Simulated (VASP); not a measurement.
# LaFePO: structure and properties in VASP, part 4 of 6

Aim: relax LaFePO with LDA + U, compute its properties on that cell and hold them against experiment. The start is a computed cell from the Materials Project.

VASP 6.6.1; LDA, DFT+U (Fe d 4 eV), spin-polarised from a ferromagnetic start; plane waves and PAW (La, Fe, P, O).

Still holding for the runs below: The magnetic state follows from one typed start and may not be the lowest. The k-mesh is coarse for a metal.

So far, moment of the cell, from the last line of the log (μB): step 2 (full relaxation (LDA + U)) 7.06; step 3 (second relaxation) 7.06. The relaxed cell has a = 3.904, c = 8.780 Å (conventional setting).

### Step 4. Density, ELF and potential (LDA + U)

The relaxed cell gets a fresh self-consistent run, on a basis set for its own volume, to fix the density and to check the remaining stress.

Input file INCAR:

```
SYSTEM = LaFePO
PREC = Accurate
ENCUT = 520
EDIFF = 1E-06
NELM = 150
ISMEAR = 0
SIGMA = 0.05
LREAL = .FALSE.
ALGO = Normal
GGA = CA
NBANDS = 46
ISPIN = 2
MAGMOM = 0 0 3 3 0 0 0 0
LDAU = .TRUE.
LDAUTYPE = 2
LDAUL = -1 2 -1 -1
LDAUU = 0 4 0 0
LDAUJ = 0 0 0 0
LDAUPRINT = 1
LASPH = .TRUE.
LMAXMIX = 6
AMIX = 0.2
BMIX = 1E-04
AMIX_MAG = 0.8
BMIX_MAG = 1E-04
LORBIT = 11
LWAVE = .FALSE.
LCHARG = .TRUE.
ISIF = 2
LELF = .TRUE.
LVHAR = .TRUE.
```

Input file POSCAR:

```
LaFePO
1.0
    3.9038627158      0.0000000000      0.0000000000
    0.0000000000      3.9038627158      0.0000000000
    0.0000000000      0.0000000000      8.7800194963
La Fe P O
2 2 2 2
Direct
    0.5000000000      0.0000000000      0.1429664448
    0.0000000000      0.5000000000      0.8570335552
    0.0000000000      0.0000000000      0.5000000000
    0.5000000000      0.5000000000      0.5000000000
    0.5000000000      0.0000000000      0.6573597739
    0.0000000000      0.5000000000      0.3426402261
    0.0000000000      0.0000000000      0.0000000000
    0.5000000000      0.5000000000      0.0000000000
```

Input file KPOINTS:

```
Automatic mesh
0
Gamma
6 6 3
0 0 0
```

The projector-augmented-wave data sets are La, Fe, P and O (LDA family, release 64).

Run with:

```console
mpirun -np 4 vasp_std
```

What it wrote:

```text
[banner, memory and clock lines left out]
running    4 mpi-ranks, on    1 nodes
 distrk:  each k-point on    4 cores,    1 groups
 distr:  one band on    1 cores,    4 groups

 POSCAR found type information on POSCAR LaFeP O
 POSCAR found :  4 types and       8 ions
 LDA part: xc-table for (Slater(with rela. corr.)+CA(PZ))
 , standard interpolation
|                                                                             |
|           W    W    AA    RRRRR   N    N  II  N    N   GGGG   !!!           |
|           W    W   A  A   R    R  NN   N  II  NN   N  G    G  !!!           |
|           W    W  A    A  R    R  N N  N  II  N N  N  G       !!!           |
|           W WW W  AAAAAA  RRRRR   N  N N  II  N  N N  G  GGG   !            |
|           WW  WW  A    A  R   R   N   NN  II  N   NN  G    G                |
|           W    W  A    A  R    R  N    N  II  N    N   GGGG   !!!           |
|                                                                             |
|     The number of bands has been changed from the values supplied in        |
|     The orbitals not found in the WAVECAR file will be initialized with     |
|     random numbers, which is usually adequate. For correlated               |
|     calculations, however, you should redo the groundstate calculation.     |
|     I found NBANDS = 46. Now, NBANDS = 48.                                  |
|                                                                             |

 POSCAR, INCAR and KPOINTS ok, starting setup
 FFT: planning ... GRIDC
 FFT: planning ... GRID_SOFT
 FFT: planning ... GRID
 WAVECAR not read
 entering main loop
       N       E                     dE             d eps       ncg     rms          rms(c)
DAV:   1     0.631123682542E+03    0.63112E+03   -0.21676E+04  4032   0.181E+03
DAV:   2     0.106107731357E+03   -0.52502E+03   -0.45921E+03  4168   0.357E+02
DAV:   3    -0.506878140580E+02   -0.15680E+03   -0.14425E+03  5112   0.191E+02
DAV:   4    -0.712257073634E+02   -0.20538E+02   -0.19510E+02  6696   0.725E+01
DAV:   5    -0.726891536667E+02   -0.14634E+01   -0.14324E+01  6728   0.207E+01    0.286E+01
DAV:   6    -0.740077641295E+02   -0.13186E+01   -0.16653E+02  6872   0.904E+01    0.469E+01
DAV:   7    -0.614081935644E+02    0.12600E+02   -0.81968E+01  6656   0.761E+01    0.146E+01
DAV:   8    -0.625678554545E+02   -0.11597E+01   -0.16738E+01  6680   0.195E+01    0.114E+01
DAV:   9    -0.617481583221E+02    0.81970E+00   -0.91384E+00  6768   0.265E+01    0.665E+00
DAV:  10    -0.618234537536E+02   -0.75295E-01   -0.20605E+00  6592   0.791E+00    0.621E+00
DAV:  11    -0.616952186167E+02    0.12824E+00   -0.14626E+00  6712   0.742E+00    0.278E+00
DAV:  12    -0.617198911398E+02   -0.24673E-01   -0.12172E-01  6624   0.226E+00    0.201E+00
DAV:  13    -0.617115813833E+02    0.83098E-02   -0.79130E-02  6432   0.348E+00    0.599E-01
DAV:  14    -0.617127772076E+02   -0.11958E-02   -0.50550E-02  6920   0.126E+00    0.409E-01
DAV:  15    -0.617132622073E+02   -0.48500E-03   -0.60410E-03  6376   0.603E-01    0.250E-01
DAV:  16    -0.617142242883E+02   -0.96208E-03   -0.52561E-03  6960   0.541E-01    0.128E-01
DAV:  17    -0.617146662425E+02   -0.44195E-03   -0.10403E-03  6840   0.182E-01    0.100E-01
DAV:  18    -0.617148696524E+02   -0.20341E-03   -0.45790E-04  6744   0.119E-01    0.798E-02
DAV:  19    -0.617150934421E+02   -0.22379E-03   -0.32667E-04  6816   0.905E-02    0.680E-02
DAV:  20    -0.617152163091E+02   -0.12287E-03   -0.11442E-04  6176   0.654E-02    0.670E-02
DAV:  21    -0.617154231247E+02   -0.20682E-03   -0.29476E-04  5888   0.785E-02    0.667E-02
DAV:  22    -0.617155834135E+02   -0.16029E-03   -0.19290E-04  5736   0.630E-02    0.662E-02
DAV:  23    -0.617155043392E+02    0.79074E-04   -0.52435E-05  5464   0.450E-02    0.664E-02
DAV:  24    -0.617151699019E+02    0.33444E-03   -0.71711E-04  5640   0.121E-01    0.661E-02
DAV:  25    -0.617149488201E+02    0.22108E-03   -0.36691E-04  5608   0.877E-02    0.669E-02
DAV:  26    -0.617176209196E+02   -0.26721E-02   -0.72654E-02  6328   0.854E-01    0.111E-01
DAV:  27    -0.617186479150E+02   -0.10270E-02   -0.45447E-02  6360   0.922E-01    0.904E-02
DAV:  28    -0.617174121893E+02    0.12357E-02   -0.41568E-02  6456   0.108E+00    0.869E-02
DAV:  29    -0.617181429512E+02   -0.73076E-03   -0.21869E-03  5992   0.257E-01    0.818E-02
DAV:  30    -0.617185059495E+02   -0.36300E-03   -0.95715E-04  6120   0.152E-01    0.654E-02
[...]
DAV:  37    -0.617189387042E+02    0.20692E-04   -0.64720E-06  3560   0.115E-02    0.368E-02
DAV:  38    -0.617189766933E+02   -0.37989E-04   -0.18548E-05  4304   0.243E-02    0.350E-02
DAV:  39    -0.617189785162E+02   -0.18229E-05   -0.10655E-06  3000   0.555E-03    0.351E-02
DAV:  40    -0.617189744483E+02    0.40679E-05   -0.39368E-07  2360   0.523E-03    0.353E-02
DAV:  41    -0.617189754854E+02   -0.10371E-05   -0.11920E-07  2344   0.297E-03    0.352E-02
DAV:  42    -0.617190019064E+02   -0.26421E-04   -0.99053E-06  3240   0.153E-02    0.337E-02
DAV:  43    -0.617190232337E+02   -0.21327E-04   -0.11590E-05  4768   0.187E-02    0.325E-02
DAV:  44    -0.617190678297E+02   -0.44596E-04   -0.41679E-05  5344   0.319E-02    0.293E-02
DAV:  45    -0.617191587568E+02   -0.90927E-04   -0.25248E-04  5504   0.740E-02    0.228E-02
DAV:  46    -0.617192269035E+02   -0.68147E-04   -0.47840E-04  5520   0.997E-02    0.214E-02
DAV:  47    -0.617192310150E+02   -0.41114E-05   -0.40220E-05  4720   0.366E-02    0.226E-02
DAV:  48    -0.617192315883E+02   -0.57331E-06   -0.23442E-06  3640   0.772E-03
   1 F= -.61719232E+02 E0= -.61715855E+02  d E =-.675331E-02  mag=     7.0634
```

Wall time 3.1 min (4 MPI ranks of Intel Xeon Platinum 8488C (Sapphire Rapids), shared host); peak memory 0.87 GiB; 13 min of CPU time.

Parts of OUTCAR (step 4):

```text
  LATTYP: Found a simple tetragonal cell.
 ALAT       =     3.9038627158
 C/A-ratio  =     2.2490594920

 Found     20 irreducible k-points:

   k-points           NKPTS =     20   k-points in BZ     NKDIM =     20   number of bands    NBANDS=     48

   ENCUT  =  520.0 eV  38.22 Ry    6.18 a.u.   7.26  7.26 16.33*2*pi/ulx,y,z

   NELECT =      60.0000    total number of electrons

atom =   3  type =  2  l = 2

 onsite density matrix

spin component  1

  0.9493 -0.0000  0.0000  0.0000 -0.0000
 -0.0000  0.9356 -0.0000  0.0000 -0.0000
  0.0000 -0.0000  0.9510 -0.0000 -0.0000
  0.0000  0.0000 -0.0000  0.9356  0.0000
 -0.0000 -0.0000 -0.0000  0.0000  0.9432

spin component  2

  0.6384 -0.0000 -0.0000 -0.0000 -0.0000
 -0.0000  0.2733  0.0000 -0.0000  0.0000
 -0.0000  0.0000  0.1539 -0.0000 -0.0000
 -0.0000 -0.0000 -0.0000  0.2733  0.0000
 -0.0000  0.0000 -0.0000  0.0000  0.1377

 occupancies and eigenvectors

  o =  0.1377  v =  0.0000  0.0000  0.0000  0.0000  0.0000  0.0000 -0.0000 -0.0000 -0.0000 -1.0000      0.0000  0.0000  0.0000  0.0000  0.0000  0.0000  0.0000  0.0000  0.0000  0.0000
  o =  0.1539  v =  0.0000  0.0000  0.0000  0.0000  0.0000  0.0000  0.0000 -1.0000  0.0000  0.0000      0.0000  0.0000  0.0000  0.0000  0.0000  0.0000  0.0000  0.0000  0.0000  0.0000
  o =  0.2733  v =  0.0000  0.0000  0.0000  0.0000  0.0000  0.0000  1.0000 -0.0000 -0.0062 -0.0000      0.0000  0.0000  0.0000  0.0000  0.0000  0.0000  0.0000  0.0000  0.0000  0.0000
  o =  0.2733  v =  0.0000  0.0000  0.0000  0.0000  0.0000  0.0000 -0.0062 -0.0000 -1.0000  0.0000      0.0000  0.0000  0.0000  0.0000  0.0000  0.0000  0.0000  0.0000  0.0000  0.0000
  o =  0.6384  v =  0.0000  0.0000  0.0000  0.0000  0.0000  1.0000  0.0000  0.0000  0.0000  0.0000      0.0000  0.0000  0.0000  0.0000  0.0000  0.0000  0.0000  0.0000  0.0000  0.0000
  o =  0.9356  v =  0.0000  1.0000 -0.0000  0.0035  0.0000  0.0000  0.0000  0.0000  0.0000  0.0000      0.0000  0.0000  0.0000  0.0000  0.0000  0.0000  0.0000  0.0000  0.0000  0.0000
  o =  0.9356  v =  0.0000 -0.0035  0.0000  1.0000 -0.0000  0.0000  0.0000  0.0000  0.0000  0.0000      0.0000  0.0000  0.0000  0.0000  0.0000  0.0000  0.0000  0.0000  0.0000  0.0000
  o =  0.9432  v =  0.0000 -0.0000  0.0000  0.0000  1.0000  0.0000  0.0000  0.0000  0.0000  0.0000      0.0000  0.0000  0.0000  0.0000  0.0000  0.0000  0.0000  0.0000  0.0000  0.0000
  o =  0.9493  v =  1.0000  0.0000  0.0000  0.0000  0.0000  0.0000  0.0000  0.0000  0.0000  0.0000      0.0000  0.0000  0.0000  0.0000  0.0000  0.0000  0.0000  0.0000  0.0000  0.0000
  o =  0.9510  v =  0.0000  0.0000  1.0000 -0.0000 -0.0000  0.0000  0.0000  0.0000  0.0000  0.0000      0.0000  0.0000  0.0000  0.0000  0.0000  0.0000  0.0000  0.0000  0.0000  0.0000

atom =   4  type =  2  l = 2

 onsite density matrix

spin component  1

  0.9493 -0.0000  0.0000  0.0000  0.0000
 -0.0000  0.9356 -0.0000  0.0000  0.0000
  0.0000 -0.0000  0.9510  0.0000 -0.0000
  0.0000  0.0000  0.0000  0.9356 -0.0000
  0.0000  0.0000 -0.0000 -0.0000  0.9432

spin component  2

  0.6384  0.0000  0.0000 -0.0000 -0.0000
  0.0000  0.2733  0.0000  0.0000  0.0000
  0.0000  0.0000  0.1539 -0.0000 -0.0000
 -0.0000  0.0000 -0.0000  0.2733  0.0000
 -0.0000  0.0000 -0.0000  0.0000  0.1377

 occupancies and eigenvectors

  o =  0.1377  v =  0.0000  0.0000  0.0000  0.0000  0.0000  0.0000  0.0000  0.0000  0.0000  1.0000      0.0000  0.0000  0.0000  0.0000  0.0000  0.0000  0.0000  0.0000  0.0000  0.0000
  o =  0.1539  v =  0.0000  0.0000  0.0000  0.0000  0.0000  0.0000 -0.0000 -1.0000 -0.0000  0.0000      0.0000  0.0000  0.0000  0.0000  0.0000  0.0000  0.0000  0.0000  0.0000  0.0000
  o =  0.2733  v =  0.0000  0.0000  0.0000  0.0000  0.0000  0.0000 -0.0017 -0.0000  1.0000  0.0000      0.0000  0.0000  0.0000  0.0000  0.0000  0.0000  0.0000  0.0000  0.0000  0.0000
  o =  0.2733  v =  0.0000  0.0000  0.0000  0.0000  0.0000  0.0000 -1.0000  0.0000 -0.0017  0.0000      0.0000  0.0000  0.0000  0.0000  0.0000  0.0000  0.0000  0.0000  0.0000  0.0000
  o =  0.6384  v =  0.0000  0.0000  0.0000  0.0000  0.0000  1.0000  0.0000  0.0000  0.0000  0.0000      0.0000  0.0000  0.0000  0.0000  0.0000  0.0000  0.0000  0.0000  0.0000  0.0000
  o =  0.9356  v =  0.0000 -0.9989  0.0000 -0.0465 -0.0000  0.0000  0.0000  0.0000  0.0000  0.0000      0.0000  0.0000  0.0000  0.0000  0.0000  0.0000  0.0000  0.0000  0.0000  0.0000
  o =  0.9356  v =  0.0000  0.0465  0.0000 -0.9989  0.0000  0.0000  0.0000  0.0000  0.0000  0.0000      0.0000  0.0000  0.0000  0.0000  0.0000  0.0000  0.0000  0.0000  0.0000  0.0000
  o =  0.9432  v =  0.0000  0.0000 -0.0000 -0.0000 -1.0000  0.0000  0.0000  0.0000  0.0000  0.0000      0.0000  0.0000  0.0000  0.0000  0.0000  0.0000  0.0000  0.0000  0.0000  0.0000
  o =  0.9493  v =  1.0000  0.0000  0.0000  0.0000  0.0000  0.0000  0.0000  0.0000  0.0000  0.0000      0.0000  0.0000  0.0000  0.0000  0.0000  0.0000  0.0000  0.0000  0.0000  0.0000
  o =  0.9510  v =  0.0000 -0.0000 -1.0000 -0.0000  0.0000  0.0000  0.0000  0.0000  0.0000  0.0000      0.0000  0.0000  0.0000  0.0000  0.0000  0.0000  0.0000  0.0000  0.0000  0.0000

 E-fermi :   7.2570

 spin component 1
 k-point     1 :       0.0000    0.0000    0.0000
  band No.  band energies     occupation
    ...
     27       4.3008      1.00000
     28       4.5723      1.00000
     29       4.5723      1.00000
     30       5.6025      1.00000
     31       5.6025      1.00000
     32       7.4538      0.00000
     33       8.0976      0.00000
     34       8.0976      0.00000
     35       8.9036      0.00000
     36       9.5109      0.00000
    ...

 k-point     2 :       0.1667    0.0000    0.0000
  band No.  band energies     occupation
    ...
     28       4.3495      1.00000
     29       4.5765      1.00000
     30       4.9665      1.00000
     31       5.9580      1.00000
     32       7.0694      1.00000
     33       7.3226      0.03172
     34       7.9824      0.00000
     35       9.2989      0.00000
     36       9.9080      0.00000
     37      10.1797      0.00000
    ...

 k-point     3 :       0.3333    0.0000    0.0000
  band No.  band energies     occupation
    ...
     29       4.0121      1.00000
     30       4.7818      1.00000
     31       6.4763      1.00000
     32       6.5441      1.00000
     33       6.8919      1.00000
     34       7.6261      0.00000
     35       9.6287      0.00000
     36      10.0536      0.00000
     37      10.2612      0.00000
     38      10.3346      0.00000
    ...

 k-point     4 :       0.5000    0.0000    0.0000
  band No.  band energies     occupation
    ...
     30       4.4324      1.00000
     31       6.6116      1.00000
     32       6.6116      1.00000
     33       7.1079      0.99999
     34       7.1079      0.99999
     35       9.8896      0.00000
     36       9.8896      0.00000
     37      10.1039      0.00000
     38      10.1039      0.00000
     39      10.6462      0.00000
    ...

  Total       -0.1351819     -0.1351819     -0.1434333      0.0000000      0.0000000      0.0000000
  in kB       -1.6186190     -1.6186190     -1.7174184      0.0000000      0.0000000      0.0000000
  external PRESSURE =      -1.6515521 kB  Pullay stress =       0.0000000 kB

  energy-cutoff  :      520.00
  volume of cell :      133.81
      direct lattice vectors                 reciprocal lattice vectors
     3.903862716  0.000000000  0.000000000     0.256156549  0.000000000  0.000000000
     0.000000000  3.903862716  0.000000000     0.000000000  0.256156549  0.000000000
     0.000000000  0.000000000  8.780019496     0.000000000  0.000000000  0.113894963

 POSITION                                       TOTAL-FORCE (eV/Angst)
 -----------------------------------------------------------------------------------
      1.95193      0.00000      1.25525        -0.000000     -0.000000      0.002040
      0.00000      1.95193      7.52477         0.000000     -0.000000     -0.002040
      0.00000      0.00000      4.39001         0.000000      0.000000     -0.000000
      1.95193      1.95193      4.39001         0.000000     -0.000000     -0.000000
      1.95193      0.00000      5.77163         0.000000     -0.000000     -0.007119
      0.00000      1.95193      3.00839         0.000000     -0.000000      0.007119
      0.00000      0.00000      0.00000         0.000000      0.000000     -0.000000
      1.95193      1.95193      0.00000        -0.000000     -0.000000     -0.000000
 -----------------------------------------------------------------------------------
    total drift:                                0.000000      0.000000     -0.000000

  FREE ENERGIE OF THE ION-ELECTRON SYSTEM (eV)
  ---------------------------------------------------
  free  energy   TOTEN  =       -61.7192315883 eV

  energy  without entropy=      -61.7124782739  energy(sigma->0) =      -61.71585493

 total charge
# of ion       s       p       d       f       tot
--------------------------------------------------
    1        2.042   5.670   0.732   0.276   8.720
    2        2.042   5.670   0.732   0.276   8.720
    3        0.410   0.496   6.166   0.000   7.072
    4        0.410   0.496   6.166   0.000   7.072
    5        1.027   1.516   0.000   0.000   2.543
    6        1.027   1.516   0.000   0.000   2.543
    7        1.564   3.471   0.000   0.000   5.035
    8        1.564   3.471   0.000   0.000   5.035
--------------------------------------------------
tot         10.085  22.308  13.796   0.552  46.741

 magnetization (x)
# of ion       s       p       d       f       tot
--------------------------------------------------
    1        0.001   0.000   0.009   0.015   0.025
    2        0.001   0.000   0.009   0.015   0.025
    3        0.026   0.049   3.235   0.000   3.309
    4        0.026   0.049   3.235   0.000   3.309
    5        0.007   0.043   0.000   0.000   0.050
    6        0.007   0.043   0.000   0.000   0.050
    7        0.001   0.008   0.000   0.000   0.009
    8        0.001   0.008   0.000   0.000   0.009
--------------------------------------------------
tot          0.068   0.201   6.488   0.030   6.786

[... 5 parts as in an earlier step ...]

[... 9 further parts left out ...]
```

With spin, VASP writes an ELF for each channel.

Numbers from this step:

```
SCF cycles                                        : 48
bands                                             : 48
Fermi energy                                      : 7.257 eV
pressure                                          : -0.1652 GPa
moment of the cell, from the last line of the log : 7.063 μB
```

Valence electrons inside each PAW sphere by angular momentum. Sphere charges, by row:

| atom | s (e) | p (e) | d (e) | f (e) | tot (e) |
| --- | --- | --- | --- | --- | --- |
| La1 | 2.042 | 5.67 | 0.732 | 0.276 | 8.72 |
| La2 | 2.042 | 5.67 | 0.732 | 0.276 | 8.72 |
| Fe3 | 0.41 | 0.496 | 6.166 | 0 | 7.072 |
| Fe4 | 0.41 | 0.496 | 6.166 | 0 | 7.072 |
| P5 | 1.027 | 1.516 | 0 | 0 | 2.543 |
| P6 | 1.027 | 1.516 | 0 | 0 | 2.543 |
| O7 | 1.564 | 3.471 | 0 | 0 | 5.035 |
| O8 | 1.564 | 3.471 | 0 | 0 | 5.035 |

Spin density in the ac plane at fractional y = 0.000, with atoms of La and Fe and P and O within 0.2 Å of it.

Ten even steps from '_' (0.0 e/Å³) to '@' (4.4 e/Å³), each cell a mean:
```
____________________________
____________________________
____________________________
____________________________
____________________________
____________________________
____________________________
____________________________
____________________________
..__________________________
++--..__________________..==
@@##::________________..==##
##++::__________________::**
::..______________________..
____________________________
____________________________
____________________________
____________________________
____________________________
____________________________
____________________________
____________________________
____________________________
____________________________
```
Columns run along a (3.9 Å), rows up along c (8.8 Å). Atoms in or near the plane, at fractional coordinates: La at (0.50, 0.14), Fe at (0.00, 0.50), P at (0.50, 0.66), O at (0.00, 0.00).

ELF of up spins in the ac plane at fractional y = 0.000, with atoms of La and Fe and P and O within 0.2 Å of it. It is the smooth field of the valence electrons, not physical close to the nuclei.

Ten even steps from '0' (0.00) to '9' (0.89), each cell a mean:
```
78972000014798
88752000003688
55320001001245
11111345421011
00135889875210
01368999998521
12589988899742
23688743588753
22478742588632
22247876787322
00124777763210
00122455532200
00122222222200
11221111112221
22221100011222
22210000001122
21100122210011
10013688763101
00148999997300
00269975799510
32259864798412
76337998996347
88734799963488
47862245423786
```
Columns run along a (3.9 Å), rows up along c (8.8 Å). Atoms in or near the plane, at fractional coordinates: La at (0.50, 0.14), Fe at (0.00, 0.50), P at (0.50, 0.66), O at (0.00, 0.00).

Electrostatic potential energy in the ac plane at fractional y = 0.000, with atoms of La and Fe and P and O within 0.2 Å of it. With pseudopotentials it is smooth inside the atoms' cores, unlike the true potential.

Values in eV, 24 rows by 14 columns, each cell a mean:
```
-52 -42 -10   1   2   1   0   0   0   1   2   0 -20 -46
-13  -6   1   3   3   3   3   3   3   3   3   3  -1  -8
  1   2   3   3   3   3   3   3   3   3   3   3   3   2
  2   2   3   3   3   3   3   3   3   3   3   3   2   2
  2   2   2   3   2   2   1   1   1   2   2   2   2   2
  2   2   2   2   0  -4  -8 -11  -7  -3   0   2   2   2
  3   3   2  -1  -8 -30 -54 -62 -49 -21  -5   0   2   3
  2   2   1  -3 -19 -60 -85 -90 -81 -46 -12  -1   2   2
 -2  -1  -1  -4 -18 -58 -83 -88 -79 -44 -11  -3  -1  -1
-14 -11  -7  -4  -8 -27 -48 -56 -44 -19  -6  -4  -8 -12
-27 -24 -16  -7  -3  -5  -8 -10  -7  -4  -4 -10 -19 -25
-32 -29 -21 -11  -2   1   1   1   1   0  -4 -14 -24 -30
-30 -27 -19  -9  -1   2   3   3   3   1  -3 -12 -22 -28
-20 -18 -10  -3   1   3   3   3   3   2   0  -5 -13 -19
 -6  -5  -2   1   2   3   3   3   3   2   2   0  -3  -5
  1   1   2   2   2   1   1   1   1   2   2   2   2   1
  3   3   2   1   0  -2  -3  -4  -3  -2   0   1   2   3
  3   2   1  -2  -6 -11 -17 -19 -15  -9  -4  -1   1   2
  2   1  -2  -7 -19 -41 -60 -67 -56 -33 -14  -5  -1   1
  2   0  -4 -13 -37 -75 -89 -90 -88 -63 -28 -10  -2   1
  2   1  -4 -15 -43 -82 -91 -91 -91 -71 -33 -10  -2   1
 -2  -1  -3 -10 -29 -62 -83 -86 -79 -51 -22  -7  -2  -2
-37 -25  -6  -4 -11 -26 -39 -44 -36 -20  -9  -4 -11 -30
-51 -51 -17  -1  -2  -6  -9 -10  -8  -5  -1  -3 -30 -53
```
Columns run along a (3.9 Å; values clipped at the 3rd and 97th percentile), rows up along c (8.8 Å). Atoms in or near the plane, at fractional coordinates: La at (0.50, 0.14), Fe at (0.00, 0.50), P at (0.50, 0.66), O at (0.00, 0.00).

In this run the pressure is -0.17 GPa, small enough to go on.

[end of part 4 of 6]

[Lines on the potential files, build, host, timing and source positions are cut from VASP's logs without a mark.]

[Logs are printed without paths, hosts, clocks, repeated set-up lines and the standing remarks that a program may print on its own settings, such as how far it seeks lower states.]

[Hosts, paths, dates, database ids (printed as entryN), source tags and the programs' standing remarks are cut or masked in the printed files.]

[A measured line is paired with the nearest computed mode of its activity, which favours agreement.]

[In band tables of VASP the shares of atoms and orbitals are scaled to a sum of 1 inside the atoms' spheres.]
